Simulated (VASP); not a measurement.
Computed with LDA (Ceperley-Alder, Perdew-Zunger), VASP's LDA PAW potentials (set 64) (plane waves; VASP). Each cell was relaxed at this level.

Task: Which of these has an unstable (imaginary) mode at Γ?
A) CuI, F-43m (216)
B) HfPbO3, Pm-3m (221)
C) CaO, Fm-3m (225)
D) Se, P3_121 (152)

Result: B, HfPbO3, Pm-3m (221). Its optical Γ-point modes are 122i (×3), 105 (×3), 145 (×3), 600 (×3) cm⁻¹.
